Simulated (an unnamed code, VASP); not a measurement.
## SnSeS: VASP beside the unnamed code

One calculation is typed for both programs; each brings its own data sets. How far apart do they land? The cell is taken from a series of runs on this material, whose earlier steps may have relaxed, scaled, displaced or heated it; both programs get it as it stands.

Program: the unnamed code. Level of theory: plane waves, with VASP 6.6.1 beside it; HSE06. Results are calculated unless marked as measured.

## Step 1: The structure

The cell holds 6 atoms: 2 Sn, 2 S and 2 Se. Cell: a = 3.705 Å, b = 3.705 Å, c = 41.200 Å, α = 90.0°, β = 90.0°, γ = 120.0°. Vacuum lies along c.

## Step 2: VASP: single point, HSE06

A single point takes one fixed geometry, so differences don't come from the geometry; what else differs is listed under the comparison.

Lines of VASP's logs that name or quote its potential files are left out.

The run reads the wave functions of an earlier VASP run, which isn't shown here.

Input file INCAR:

```
SYSTEM = SnSeS
PREC = Accurate
ENCUT = 400
EDIFF = 1E-06
NELM = 100
ISMEAR = 0
SIGMA = 0.01
LREAL = .FALSE.
ALGO = Normal
LHFCALC = .TRUE.
AEXX = 0.25
GGA = PE
HFSCREEN = 0.208
LASPH = .TRUE.
NBANDS = 32
PRECFOCK = Fast
LORBIT = 11
LWAVE = .FALSE.
LCHARG = .FALSE.
ISIF = 2
LDIPOL = .TRUE.
IDIPOL = 3
DIPOL = 0.5 0.5 0.501
LVHAR = .TRUE.
```

Input file POSCAR:

```
SnSeS
1.0
    3.7054568177      0.0000000000      0.0000000000
   -1.8527284089      3.2090197368      0.0000000000
    0.0000000000      0.0000000000     41.2000000000
Sn S Se
2 2 2
Direct
    0.0000000000      0.0000000000      0.4294143083
    0.3333333333      0.6666666667      0.5742554856
    0.3333333333      0.6666666667      0.4645067189
    0.6666666667      0.3333333333      0.6092148230
    0.6666666667      0.3333333333      0.3907851770
    0.0000000000      0.0000000000      0.5355587180
```

Input file KPOINTS:

```
Automatic mesh
0
Gamma
6 6 1
0 0 0
```

The projector-augmented-wave data sets are Sn_d, S and Se (PBE family, release 64).

Run with:

```console
export OMP_NUM_THREADS=4
mpirun -np 1 vasp_std
```

Numbers of over 12 decimals in the logs are rounded to 6 here.

What it wrote:

```text
[banner, memory and clock lines left out]
running    1 mpi-ranks, on    1 nodes
 distrk:  each k-point on    1 cores,    1 groups
 distr:  one band on    1 cores,    1 groups
 Offloading initialized ...    1 GPUs detected
 POSCAR found type information on POSCAR SnS Se
 POSCAR found :  3 types and       6 ions
 LDA part: xc-table for (Slater+PW92), standard interpolation
 found WAVECAR, reading the header
 POSCAR, INCAR and KPOINTS ok, starting setup
 FFT: planning ... GRIDC
 FFT: planning ... GRID_SOFT
 FFT: planning ... GRID
 reading WAVECAR
 the WAVECAR file was read successfully
 initial charge from wavefunction
 entering main loop
       N       E                     dE             d eps       ncg     rms          rms(c)
DAV:   1    -0.305917539167E+02   -0.30592E+02   -0.11431E+00   560   0.794E+00    0.265E+00
DAV:   2    -0.306111745865E+02   -0.19421E-01   -0.99926E-02   552   0.150E+00    0.174E+00
DAV:   3    -0.306083622239E+02    0.28124E-02   -0.93118E-03   712   0.560E-01    0.106E+00
DAV:   4    -0.306076712442E+02    0.69098E-03   -0.19538E-03   560   0.238E-01    0.610E-01
DAV:   5    -0.306074139965E+02    0.25725E-03   -0.25972E-04   592   0.114E-01    0.352E-01
DAV:   6    -0.306072893051E+02    0.12469E-03   -0.89483E-05   552   0.668E-02    0.196E-01
DAV:   7    -0.306072364553E+02    0.52850E-04   -0.37554E-05   544   0.395E-02    0.109E-01
DAV:   8    -0.306072067348E+02    0.29720E-04   -0.11178E-05   536   0.247E-02    0.626E-02
DAV:   9    -0.306071876890E+02    0.19046E-04   -0.68740E-06   520   0.197E-02    0.356E-02
DAV:  10    -0.306071744019E+02    0.13287E-04   -0.34393E-06   448   0.160E-02    0.211E-02
DAV:  11    -0.306071645038E+02    0.98981E-05   -0.25077E-06   424   0.137E-02    0.126E-02
DAV:  12    -0.306071566821E+02    0.78218E-05   -0.20566E-06   400   0.120E-02    0.818E-03
DAV:  13    -0.306071503477E+02    0.63344E-05   -0.16286E-06   376   0.106E-02    0.597E-03
DAV:  14    -0.306071453327E+02    0.50150E-05   -0.12440E-06   368   0.948E-03    0.486E-03
DAV:  15    -0.306071413294E+02    0.40033E-05   -0.11737E-06   384   0.853E-03    0.429E-03
DAV:  16    -0.306071383484E+02    0.29810E-05   -0.87624E-07   376   0.777E-03    0.388E-03
DAV:  17    -0.306071357792E+02    0.25692E-05   -0.80045E-07   360   0.708E-03    0.358E-03
DAV:  18    -0.306071336477E+02    0.21315E-05   -0.70157E-07   368   0.653E-03    0.332E-03
DAV:  19    -0.306071318410E+02    0.18066E-05   -0.59370E-07   368   0.601E-03    0.311E-03
DAV:  20    -0.306071305610E+02    0.12800E-05   -0.53218E-07   368   0.558E-03    0.291E-03
DAV:  21    -0.306071296179E+02    0.94315E-06   -0.45762E-07   360   0.518E-03
   1 F= -.30607130E+02 E0= -.30607130E+02  d E =-.437439E-26
```

OUTCAR, selected parts (step 2):

```text
ion  position               nearest neighbor table
   1  0.000  0.000  0.429-   3 2.58   3 2.58   3 2.58   5 2.67   5 2.67   5 2.67
   2  0.333  0.667  0.574-   4 2.58   4 2.58   4 2.58   6 2.67   6 2.67   6 2.67
   3  0.333  0.667  0.465-   1 2.58   1 2.58   1 2.58
   4  0.667  0.333  0.609-   2 2.58   2 2.58   2 2.58
   5  0.667  0.333  0.391-   1 2.67   1 2.67   1 2.67
   6  0.000  0.000  0.536-   2 2.67   2 2.67   2 2.67

  LATTYP: Found a hexagonal cell.
 ALAT       =     3.7054568177
 C/A-ratio  =    11.1187370483

 Subroutine GETGRP returns: Found  6 space group operations
 (whereof  6 operations were pure point group operations)

The static configuration has the point symmetry C_3v.

 Found      7 irreducible k-points:

   k-points           NKPTS =      7   k-points in BZ     NKDIM =     36   number of bands    NBANDS=     32

   dimension x,y,z NGX =    24 NGY =   24 NGZ =  270
   dimension x,y,z NGXF=    48 NGYF=   48 NGZF=  540

   ENCUT  =  400.0 eV  29.40 Ry    5.42 a.u.   6.04  6.04 67.19*2*pi/ulx,y,z

   NELECT =      52.0000    total number of electrons

 k-points in reciprocal lattice and weights: Automatic mesh
   0.00000000  0.00000000  0.00000000       0.028
   0.16666667  0.00000000  0.00000000       0.167
   0.33333333  0.00000000  0.00000000       0.167
   0.50000000  0.00000000  0.00000000       0.083
   0.16666667  0.16666667  0.00000000       0.167
   0.33333333  0.16666667  0.00000000       0.333
   0.33333333  0.33333333  0.00000000       0.056

  exchange ACFDT corr.  =         0.00000000  see jH, gK, PRB 81, 115126

 dipolmoment           0.000000      0.000000      0.050778 electrons x Angstroem

 average (electrostatic) potential at core
       1-104.0219       2-103.7226       3 -90.4273       4 -90.1154       5 -56.8257
       6 -56.5346

 E-fermi :  -3.3301

 k-point     1 :       0.0000    0.0000    0.0000
  band No.  band energies     occupation
    ...
     22      -4.3608      2.00000
     23      -3.6948      2.00000
     24      -3.6948      2.00000
     25      -3.4027      2.00000
     26      -3.4027      2.00000
     27      -1.0441      0.00000
     28      -0.2291      0.00000
     29       0.5393      0.00000
     30       0.9171      0.00000
     31       2.1830      0.00000
    ...

 k-point     2 :       0.1667    0.0000    0.0000
  band No.  band energies     occupation
    ...
     22      -5.0468      2.00000
     23      -4.7993      2.00000
     24      -4.0942      2.00000
     25      -3.7936      2.00000
     26      -3.4711      2.00000
     27      -0.3245      0.00000
     28      -0.0061      0.00000
     29       1.3478      0.00000
     30       1.8424      0.00000
     31       2.4984      0.00000
    ...

 k-point     3 :       0.3333    0.0000    0.0000
  band No.  band energies     occupation
    ...
     22      -5.8807      2.00000
     23      -4.9119      2.00000
     24      -4.1106      2.00000
     25      -4.0911      2.00000
     26      -3.7307      2.00000
     27      -1.4529      0.00000
     28      -0.9980      0.00000
     29       1.5922      0.00000
     30       2.0308      0.00000
     31       2.9391      0.00000
    ...

  Total        1.6218564      1.6218564      0.6569412     -0.0000000      0.0000000     -0.0000000
  in kB        5.3040989      5.3040989      2.1484522     -0.0000000      0.0000000     -0.0000000
  external PRESSURE =       4.2522166 kB  Pullay stress =       0.0000000 kB

  energy-cutoff  :      400.00
  volume of cell :      489.90
      direct lattice vectors                 reciprocal lattice vectors
     3.705456818  0.000000000  0.000000000     0.269872258  0.155810821 -0.000000000
    -1.852728409  3.209019737  0.000000000     0.000000000  0.311621642  0.000000000
     0.000000000  0.000000000 41.200000000     0.000000000 -0.000000000  0.024271845

 POSITION                                       TOTAL-FORCE (eV/Angst)
 -----------------------------------------------------------------------------------
      0.00000      0.00000     17.69187         0.000000      0.000000      0.043191
     -0.00000      2.13935     23.65933         0.000000      0.000000      0.059686
     -0.00000      2.13935     19.13768         0.000000      0.000000     -0.241894
      1.85273      1.06967     25.09965        -0.000000     -0.000000     -0.021026
      1.85273      1.06967     16.10035         0.000000      0.000000     -0.029232
      0.00000      0.00000     22.06502        -0.000000      0.000000      0.189275
 -----------------------------------------------------------------------------------
    total drift:                               -0.000001      0.000000     -0.001016

  FREE ENERGIE OF THE ION-ELECTRON SYSTEM (eV)
  ---------------------------------------------------
  free  energy   TOTEN  =       -30.6071296179 eV

  energy  without entropy=      -30.6071296179  energy(sigma->0) =      -30.60712962

 vacuum level on the upper side and lower side of the slab         3.529         2.757

 total charge
# of ion       s       p       d       tot
------------------------------------------
    1        1.015   1.062  10.145  12.222
    2        1.014   1.062  10.146  12.222
    3        1.358   2.348   0.000   3.706
    4        1.356   2.351   0.000   3.707
    5        1.493   2.391   0.030   3.914
    6        1.495   2.390   0.031   3.916
--------------------------------------------------
tot          7.731  11.604  20.353  39.688

[... 3 further parts left out ...]
```

[end of part 1 of 2]

[Lines on the potential files, build, host, timing and source positions are cut from VASP's logs without a mark.]

[Logs are printed without paths, hosts, clocks, repeated set-up lines and the standing remarks that a program may print on its own settings, such as how far it seeks lower states.]

[Hosts, paths, dates, database ids (printed as entryN), source tags and the programs' standing remarks are cut or masked in the printed files.]

[VASP runs that did not converge can be left out without a line of their own.]
